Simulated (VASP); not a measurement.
Input for VASP

**KPOINTS**
```
Automatic mesh
0
Gamma
7 7 7
0 0 0
```

**INCAR**
```
SYSTEM = GdN
PREC = Accurate
ENCUT = 300
EDIFF = 1E-6
NELM = 100
ALGO = Normal
LREAL = .FALSE.
LASPH = .TRUE.
ISMEAR = 0
SIGMA = 0.05
GGA = PE
LMAXMIX = 6
LWAVE = .FALSE.
LCHARG = .FALSE.
ISIF = 3
IBRION = 2
NSW = 40
EDIFFG = -0.01
```

POSCAR:
```
GdN
1
    1.7252750000     0.9960880000     2.9528000000
   -1.7252750000     0.9960880000     2.9528000000
    0.0000000000    -1.9921760000     2.9528000000
Gd N
1 1
Direct
  0.7624000000   0.7624000000   0.7624000000
  0.2376000000   0.2376000000   0.2376000000
```

POTCAR, in this order: Gd_3 N (PBE.64 set). Program: vasp_std.

Question: What happens when VASP runs on this input?

Answer: There is a fault: ENCUT is too low for a cell relaxation, so Pulay stress biases the volume. The run ends without an error. Against the sound run, the energy per atom (σ→0) falls by 0.028 eV/atom; the band gap drops by 0.17 eV; the volume decreases by 6.8 %.

standard output:
```
...
DAV:   1    -0.162032271292E+02   -0.36186E-03   -0.87669E-02   983   0.274E+00    0.208E-01
DAV:   2    -0.162032743230E+02   -0.47194E-04   -0.21876E-03  1258   0.448E-01    0.121E-01
DAV:   3    -0.162031903344E+02    0.83989E-04   -0.13851E-04  1315   0.117E-01    0.263E-02
DAV:   4    -0.162031900054E+02    0.32894E-06   -0.20385E-05  1276   0.404E-02    0.132E-02
DAV:   5    -0.162031894335E+02    0.57195E-06   -0.14633E-06   747   0.115E-02
   5 F= -.16203189E+02 E0= -.16203189E+02  d E =-.279245E-01
 curvature:  -0.55 expect dE=-0.840E-02 dE for cont linesearch -0.305E-06
 trial: gam= 0.28690 g(F)=  0.617E-02 g(S)=  0.903E-02 ort =-0.190E-03 (trialstep = 0.905E+00)
 search vector abs. value=  0.205E-01
 bond charge predicted
       N       E                     dE             d eps       ncg     rms          rms(c)
DAV:   1    -0.162114029863E+02   -0.82130E-02   -0.20611E+00   974   0.135E+01    0.955E-01
DAV:   2    -0.162140426190E+02   -0.26396E-02   -0.55797E-02  1220   0.219E+00    0.545E-01
DAV:   3    -0.162130346320E+02    0.10080E-02   -0.19003E-03  1179   0.413E-01    0.299E-01
DAV:   4    -0.162128985228E+02    0.13611E-03   -0.95765E-04  1193   0.279E-01    0.892E-02
DAV:   5    -0.162128838377E+02    0.14685E-04   -0.70594E-05  1165   0.807E-02    0.514E-02
DAV:   6    -0.162128851003E+02   -0.12626E-05   -0.11907E-05  1281   0.315E-02    0.451E-03
DAV:   7    -0.162128850704E+02    0.29980E-07   -0.10239E-06   700   0.102E-02
   6 F= -.16212885E+02 E0= -.16212885E+02  d E =-.969564E-02
 trial-energy change:   -0.009696  1 .order   -0.009669   -0.013715   -0.005623
 step:   1.5147(harm=  1.5346)  dis= 0.03153  next Energy=   -16.214785 (dE=-0.116E-01)
 bond charge predicted
       N       E                     dE             d eps       ncg     rms          rms(c)
DAV:   1    -0.162141962860E+02   -0.13112E-02   -0.93956E-01   968   0.909E+00    0.668E-01
DAV:   2    -0.162153710136E+02   -0.11747E-02   -0.25183E-02  1204   0.147E+00    0.379E-01
DAV:   3    -0.162148961228E+02    0.47489E-03   -0.91247E-04  1187   0.286E-01    0.204E-01
DAV:   4    -0.162148370793E+02    0.59044E-04   -0.44078E-04  1182   0.188E-01    0.602E-02
DAV:   5    -0.162148305088E+02    0.65705E-05   -0.31707E-05  1188   0.539E-02    0.358E-02
DAV:   6    -0.162148313196E+02   -0.81077E-06   -0.59087E-06  1208   0.223E-02
   7 F= -.16214831E+02 E0= -.16214830E+02  d E =-.116419E-01
 curvature:  -1.04 expect dE=-0.762E-02 dE for cont linesearch -0.246E-05
 trial: gam= 0.49988 g(F)=  0.200E-03 g(S)=  0.716E-02 ort = 0.220E-03 (trialstep = 0.103E+01)
 search vector abs. value=  0.127E-01
 bond charge predicted
       N       E                     dE             d eps       ncg     rms          rms(c)
DAV:   1    -0.162247384811E+02   -0.99080E-02   -0.13541E+00   980   0.109E+01    0.170E+00
DAV:   2    -0.162178512605E+02    0.68872E-02   -0.76996E-02  1224   0.227E+00    0.708E-01
DAV:   3    -0.162144564495E+02    0.33948E-02   -0.80621E-03  1235   0.717E-01    0.559E-01
DAV:   4    -0.162132796302E+02    0.11768E-02   -0.52610E-03  1178   0.642E-01    0.177E-01
DAV:   5    -0.162132704234E+02    0.92068E-05   -0.90684E-05  1251   0.886E-02    0.161E-01
DAV:   6    -0.162132255569E+02    0.44866E-04   -0.13731E-04  1172   0.104E-01    0.195E-02
DAV:   7    -0.162132230516E+02    0.25053E-05   -0.11589E-05  1186   0.247E-02    0.118E-02
DAV:   8    -0.162132230789E+02   -0.27280E-07   -0.82149E-07   691   0.820E-03
   8 F= -.16213223E+02 E0= -.16213067E+02  d E =0.160824E-02
 trial-energy change:    0.001608  1 .order    0.001344   -0.007676    0.010363
 step:   0.4154(harm=  0.4371)  dis= 0.00524  next Energy=   -16.216366 (dE=-0.153E-02)
 bond charge predicted
       N       E                     dE             d eps       ncg     rms          rms(c)
DAV:   1    -0.162204575685E+02   -0.72345E-02   -0.48256E-01   968   0.656E+00    0.990E-01
DAV:   2    -0.162179568804E+02    0.25007E-02   -0.27002E-02  1233   0.136E+00    0.423E-01
DAV:   3    -0.162167500772E+02    0.12068E-02   -0.25858E-03  1182   0.425E-01    0.325E-01
DAV:   4    -0.162163725398E+02    0.37754E-03   -0.16528E-03  1163   0.372E-01    0.110E-01
DAV:   5    -0.162163659235E+02    0.66163E-05   -0.41932E-05  1246   0.588E-02    0.846E-02
DAV:   6    -0.162163633645E+02    0.25590E-05   -0.27872E-05  1203   0.490E-02    0.376E-03
DAV:   7    -0.162163633943E+02   -0.29880E-07   -0.17475E-06   982   0.122E-02
   9 F= -.16216363E+02 E0= -.16216342E+02  d E =-.153207E-02
 curvature:  -0.37 expect dE=-0.953E-05 dE for cont linesearch -0.129E-09
 trial: gam= 0.03992 g(F)=  0.679E-05 g(S)=  0.189E-04 ort =-0.210E-05 (trialstep = 0.905E+00)
 search vector abs. value=  0.458E-04
 reached required accuracy - stopping structural energy minimisation
```

**OUTCAR**
```
------------------------ aborting loop because EDIFF is reached ----------------------------------------
  FORCE on cell =-STRESS in cart. coord.  units (eV):
  Direction    XX          YY          ZZ          XY          YZ          ZX
  --------------------------------------------------------------------------------------
  Total       -0.0191113     -0.0191113     -0.0073279      0.0000000      0.0000000      0.0000000
  in kB       -1.0621827     -1.0621827     -0.4072733      0.0000000      0.0000000      0.0000000
  external PRESSURE =      -0.8438796 kB  Pullay stress =       0.0000000 kB
  volume of cell :       28.83
      direct lattice vectors                 reciprocal lattice vectors
     1.715979624  0.990721312  2.826095520     0.291378751  0.168227598  0.117948361
    -1.715979624  0.990721312  2.826095520    -0.291378751  0.168227598  0.117948361
     0.000000000 -1.981442624  2.826095520     0.000000000 -0.336455196  0.117948361
 POSITION                                       TOTAL-FORCE (eV/Angst)
 -----------------------------------------------------------------------------------
      0.00000      0.00000      6.39003        -0.000000     -0.000000     -0.008388
      0.00000      0.00000      2.08825         0.000000      0.000000      0.008388
 -----------------------------------------------------------------------------------
    total drift:                               -0.000000     -0.000000     -0.000172
  FREE ENERGIE OF THE ION-ELECTRON SYSTEM (eV)
  ---------------------------------------------------
  free  energy   TOTEN  =       -16.2163633943 eV

  energy  without entropy=      -16.2163199695  energy(sigma->0) =      -16.21634168

 reached required accuracy - stopping structural energy minimisation
```
(Selected blocks of OUTCAR.)

To mend it, set ENCUT = 520.

The mended run (PBE GGA, plane waves, VASP's PBE PAW potentials (set 64)) converges, and its OSZICAR ends with
```
  10 F= -.16160858E+02 E0= -.16160858E+02  d E =-.103524E-03
```

The structure was generated: GdN was put into the alpha-GeTe type (R3m), which need not be its known phase. The 4f electrons are frozen in the core of the lanthanide potential, so 4f levels, which can set the real gap, and their magnetism are missing.
